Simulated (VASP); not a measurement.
# NbB2 (P6/mmm) in VASP: a series of runs, part 2 of 3

VASP 6.6.1. Earlier steps stand in the parts before.

## Step 3: Single point, PBEsol

This run uses another cell than the first one, of 9.10 Å³/atom.

File INCAR:

```
PREC     = Accurate       # precision mode
ENCUT    = 500            # plane-wave cutoff, eV
EDIFF    = 1E-6           # SCF threshold, eV
ISMEAR   = 1              # smearing method
SIGMA    = 0.1            # smearing width, eV
LREAL    = F              # projectors in reciprocal space
LASPH    = T              # aspherical terms in the spheres
NELM     = 120            # most SCF steps
ALGO     = Normal         # electronic algorithm
ISIF     = 2              # what is computed and relaxed
LWAVE    = F              # write WAVECAR
LCHARG   = T              # write CHGCAR
GGA      = PS             # functional
LELF     = T              # ELF
LVHAR    = T            
NBANDS   = 16             # bands
GGA_COMPAT= F
```

File KPOINTS:

```
Automatic mesh
0
Gamma
  7 7 5
```

File POSCAR:

```
NbB2
1.0
    3.0989585559      0.0000000000      0.0000000000
   -1.5494792779      2.6837768347      0.0000000000
    0.0000000000      0.0000000000      3.2825416460
Nb B
1 2
Direct
    0.0000000000      0.0000000000      0.0000000000
    0.3333333333      0.6666666667      0.5000000000
    0.6666666667      0.3333333333      0.5000000000
```

Potentials or basis: VASP PAW PBE potentials, release 64 (Nb_sv, B).

Command:

```console
$ cat potpaw_PBE.64/Nb_sv/POTCAR potpaw_PBE.64/B/POTCAR > POTCAR
$ mpirun -np 1 vasp_std > vasp.out
```

OUTCAR:

```text
PREC = Accurate
   ENCUT = 500
   EDIFF = 1E-6
   ISMEAR = 1
   LREAL = F
   LASPH = T
   NELM = 120
   ISIF = 2
   GGA = PS

 ion  position               nearest neighbor table
   1  0.000  0.000  0.000-   2 2.43   3 2.43   2 2.43   3 2.43   2 2.43   2 2.43   3 2.43   3 2.43
                             3 2.43   3 2.43   2 2.43   2 2.43
   2  0.333  0.667  0.500-   3 1.79   3 1.79   3 1.79   1 2.43   1 2.43   1 2.43   1 2.43   1 2.43
                             1 2.43
   3  0.667  0.333  0.500-   2 1.79   2 1.79   2 1.79   1 2.43   1 2.43   1 2.43   1 2.43   1 2.43
                             1 2.43

  LATTYP: Found a hexagonal cell.
 ALAT       =     3.0989585559
 C/A-ratio  =     1.0592402534

  Lattice vectors:

 A1 = (   3.0989585559,   0.0000000000,   0.0000000000)
 A2 = (  -1.5494792779,   2.6837768347,   0.0000000000)
 A3 = (   0.0000000000,   0.0000000000,   3.2825416460)

Analysis of symmetry for initial positions (statically):
=====================================================================
 Subroutine PRICEL returns:
 Original cell was already a primitive cell.

 Routine SETGRP: Setting up the symmetry group for a
 hexagonal supercell.

 Subroutine GETGRP returns: Found 24 space group operations
 (whereof 24 operations were pure point group operations)
 out of a pool of 24 trial point group operations.

The static configuration has the point symmetry D_6h.

Analysis of symmetry for dynamics (positions and initial velocities):
=====================================================================
 Subroutine PRICEL returns:
 Original cell was already a primitive cell.

 Routine SETGRP: Setting up the symmetry group for a
 hexagonal supercell.

 Subroutine GETGRP returns: Found 24 space group operations
 (whereof 24 operations were pure point group operations)
 out of a pool of 24 trial point group operations.
[... 119 lines left out ...]
   IALGO  =     38    algorithm
   IMIX   =      4    mixing-type and parameters
     AMIX     =   0.40;   BMIX     =  1.00
     AMIX_MAG =   1.60;   BMIX_MAG =  1.00
  volume/ion in A,a.u.               =       9.10        61.41
  Fermi-wavevector in a.u.,A,eV,Ry     =   1.450781  2.741579 28.637078  2.104766
  Thomas-Fermi vector in A             =   2.568354
   LORBIT       =      0    0 simple, 1 ext, 2 COOP (PROOUT), +10 PAW based schemes
   GGA     = PS    functional components
   LHFCALC =     F    Hartree Fock is set to
   AEXX    =    0.0000 exact exchange contribution
   IVDW    =     0    specifies the selected vdW correction
   LEPSILON=     F    determine dielectric tensor
   LRPA    =     F    only Hartree local field effects (RPA)
 non-spin polarized calculation
 Methfessel and Paxton  Order N= 1 SIGMA  =   0.10
  energy-cutoff  :      500.00
  volume of cell :       27.30
 maximum number of plane-waves:       719
 NGX is ok and might be reduce to    24
   NGX = 11   NGY = 11   NGZ = 11

 number of electron      19.0000000 magnetization

 Free energy of the ion-electron system (eV)
  ---------------------------------------------------
  ext. energy  EPLUGINS =         0.00000000
  ---------------------------------------------------
  free energy    TOTEN  =       -27.39328744 eV

  energy without entropy =      -27.39210082  energy(sigma->0) =      -27.39289190

 E-fermi :  12.7729     XC(G=0): -13.2381

 val. band max:       12.7702911331   @ k =   0.1429   0.0000   0.4000
 cond. band min:      12.7844696404   @ k =   0.1429   0.0000   0.2000
 fundamental gap:      0.0141785073
 Fermi energy:        12.7728757838

 k-point     1 :       0.0000    0.0000    0.0000
  band No.  band energies     occupation
      1     -42.9955      2.00000
      2     -19.2160      2.00000
      3     -18.7521      2.00000
      4     -18.7521      2.00000
      5      -1.7150      2.00000
      6       8.2046      2.00000
[... 433 lines left out ...]
      3     -19.3112      2.00000
      4     -19.1206      2.00000
      5       1.8874      2.00000
      6       3.2335      2.00000
[... 8 lines left out ...]
     15      19.4291      0.00000
     16      21.3250      0.00000

------------------------ aborting loop because EDIFF is reached ----------------------------------------

  FORCE on cell =-STRESS in cart. coord.  units (eV):
  Direction    XX          YY          ZZ          XY          YZ          ZX
  --------------------------------------------------------------------------------------
  -------------------------------------------------------------------------------------
  Total       -0.0347580     -0.0347580     -0.0221154     -0.0000000      0.0000000      0.0000000
  in kB       -2.0398225     -2.0398225     -1.2978740     -0.0000000      0.0000000      0.0000000
  external PRESSURE =      -1.7925063 kB  Pullay stress =       0.0000000 kB

 VOLUME and BASIS-vectors are now :
 -----------------------------------------------------------------------------
  energy-cutoff  :      500.00
  volume of cell :       27.30
      direct lattice vectors                 reciprocal lattice vectors
     3.098958556  0.000000000  0.000000000     0.322689052  0.186304611  0.000000000
    -1.549479278  2.683776835  0.000000000     0.000000000  0.372609223  0.000000000
     0.000000000  0.000000000  3.282541646     0.000000000  0.000000000  0.304641984

 POSITION                                       TOTAL-FORCE (eV/Angst)
 -----------------------------------------------------------------------------------
      0.00000      0.00000      0.00000         0.000000      0.000000      0.000000
     -0.00000      1.78918      1.64127        -0.000000      0.000000     -0.000000
      1.54948      0.89459      1.64127         0.000000      0.000000      0.000000
 -----------------------------------------------------------------------------------
    total drift:                               -0.000000      0.000000      0.000000

  FREE ENERGIE OF THE ION-ELECTRON SYSTEM (eV)
  ---------------------------------------------------
  free  energy   TOTEN  =       -27.3932874426 eV

  energy  without entropy=      -27.3921008249  energy(sigma->0) =      -27.39289190
```

OSZICAR:

```text
N       E                     dE             d eps       ncg     rms          rms(c)
DAV:   1     0.133127092695E+03    0.13313E+03   -0.96499E+03   768   0.114E+03
DAV:   2    -0.253369975040E+02   -0.15846E+03   -0.15300E+03  1016   0.387E+02
DAV:   3    -0.304015448715E+02   -0.50645E+01   -0.50177E+01  1168   0.611E+01
DAV:   4    -0.305814658675E+02   -0.17992E+00   -0.17979E+00  1024   0.106E+01
DAV:   5    -0.305862262563E+02   -0.47604E-02   -0.47600E-02  1184   0.147E+00    0.121E+01
DAV:   6    -0.273831591134E+02    0.32031E+01   -0.11786E+01  1256   0.260E+01    0.302E+00
DAV:   7    -0.273966032060E+02   -0.13444E-01   -0.41506E-01   904   0.553E+00    0.201E+00
DAV:   8    -0.273938079359E+02    0.27953E-02   -0.58125E-02  1320   0.195E+00    0.272E-01
DAV:   9    -0.273933224671E+02    0.48547E-03   -0.53952E-03  1032   0.629E-01    0.120E-01
DAV:  10    -0.273932902805E+02    0.32187E-04   -0.58055E-04  1072   0.231E-01    0.288E-02
DAV:  11    -0.273932877820E+02    0.24985E-05   -0.27986E-05   992   0.507E-02    0.123E-02
DAV:  12    -0.273932874426E+02    0.33941E-06   -0.21857E-06   920   0.167E-02
   1 F= -.27393287E+02 E0= -.27392892E+02  d E =-.118662E-02
```

Run time: 15 s. Hardware: 1 thread of Intel Xeon 8259CL, shared host; peak memory 0.14 GiB.

What came out:

```yaml
Free_energy: -27.3933 eV
Pressure: -0.2 GPa
Band_gap_on_the_k_mesh: zero (an odd number of electrons rules out a gap without spin polarisation)
```

Levels at points of the mesh, in eV from the Fermi level:
```tsv
k point	band 6	band 7	band 8	band 9	band 10	band 11	band 12	band 13
(0.00, 0.00, 0.00)	-4.57	-4.57	-4.49	-3.22	1.13	1.13	3.13	3.13
```

Caveat: the k points lie up to 0.38 Å⁻¹ apart, too coarse for converged energies and pressures of a metal; the PAW data sets were made with another functional, which shifts forces and pressure a little.

## Step 4: Single point, PBEsol

This run uses another cell than the first one, of 8.96 Å³/atom.

File INCAR:

```
PREC = Accurate
ENCUT = 500
EDIFF = 1E-6
ISMEAR = 1
SIGMA = 0.1
LREAL = F
LASPH = T
NELM = 120
ALGO = Normal
ISIF = 2
LWAVE = F
LCHARG = T
GGA = PS
LELF = T
LVHAR = T
NBANDS = 16
GGA_COMPAT = F
```

KPOINTS is that of step 3.

File POSCAR:

```
NbB2
1.0
    3.0833856370      0.0000000000      0.0000000000
   -1.5416928185      2.6702902913      0.0000000000
    0.0000000000      0.0000000000      3.2660461834
Nb B
1 2
Direct
    0.0000000000      0.0000000000      0.0000000000
    0.3333333333      0.6666666667      0.5000000000
    0.6666666667      0.3333333333      0.5000000000
```

Command:

```console
$ cat potpaw_PBE.64/Nb_sv/POTCAR potpaw_PBE.64/B/POTCAR > POTCAR
$ mpirun -np 1 vasp_std > vasp.out
```

Wall time 17 s (1 thread of Intel Xeon 8259CL, shared host); peak memory 0.14 GiB.

The run converged. Its results:

* Free energy: -27.3875 eV
* Pressure: 4.5 GPa
* Band gap on the k mesh: zero (an odd number of electrons rules out a gap without spin polarisation)

Stress tensor (GPa, compression positive):
```
4.65 0.00 0.00
0.00 4.65 0.00
0.00 0.00 4.29
```

Levels at points of the mesh, in eV from the Fermi level:
```
           k point  band 7  band 8  band 9  band 10  band 11  band 12
(0.00, 0.00, 0.00)   -4.64   -4.57   -3.24     1.17     1.17     3.19
```

Caveat: the k points lie up to 0.38 Å⁻¹ apart, too coarse for converged energies and pressures of a metal; the PAW data sets were made with another functional, which shifts forces and pressure a little.

## Step 5: Single point, PBEsol

File INCAR:

```
SYSTEM = NbB2
PREC = Accurate
ENCUT = 500
EDIFF = 1E-6
ISMEAR = 1
SIGMA = 0.1
LREAL = .FALSE.
LASPH = .TRUE.
NELM = 120
ALGO = Normal
ISIF = 2
LWAVE = .FALSE.
LCHARG = .FALSE.
GGA = PS
NBANDS = 16
GGA_COMPAT = .FALSE.
```

File KPOINTS:

```
regular mesh
0
G
  6 6 5
  0 0 0
```

File POSCAR:

```
NbB2
1.0
    3.1009096991      0.0000000000      0.0000000000
   -1.5504548495      2.6854665742      0.0000000000
    0.0000000000      0.0000000000      3.3272310501
Nb B
1 2
Direct
    0.0000000000      0.0000000000      0.0000000000
    0.3333333333      0.6666666667      0.4999918144
    0.6666666667      0.3333333333      0.5000081856
```

Command:

```console
$ cat potpaw_PBE.64/Nb_sv/POTCAR potpaw_PBE.64/B/POTCAR > POTCAR
$ mpirun -np 1 vasp_std > vasp.out
```

It took 18 s on 1 thread of Intel Xeon 8259CL, shared host; peak memory 0.14 GiB.

Results (log left out):

```yaml
Free_energy: -27.3410 eV
Pressure: -4.0 GPa
Band_gap_on_the_k_mesh: zero (an odd number of electrons rules out a gap without spin polarisation)
```

Stress tensor (GPa, compression positive):
```
-1.37  0.00  0.00
 0.00 -1.37  0.00
 0.00  0.00 -9.21
```

Levels at points of the mesh, in eV from the Fermi level:
| k point | band 5 | band 6 | band 7 | band 8 | band 9 | band 10 | band 11 | band 12 | band 13 | band 14 |
| --- | --- | --- | --- | --- | --- | --- | --- | --- | --- | --- |
| (0.00, 0.00, 0.00) | -14.36 | -4.39 | -4.36 | -4.36 | -3.26 | 1.17 | 1.17 | 3.02 | 3.02 | 4.20 |
| (0.50, 0.00, 0.00) | -10.60 | -9.86 | -5.30 | -4.54 | -4.31 | 0.23 | 1.63 | 2.52 | 3.10 | 5.86 |

Caveat: the k points lie up to 0.39 Å⁻¹ apart, too coarse for converged energies and pressures of a metal; the PAW data sets were made with another functional, which shifts forces and pressure a little.

(Part 2 of 3 ends here.)
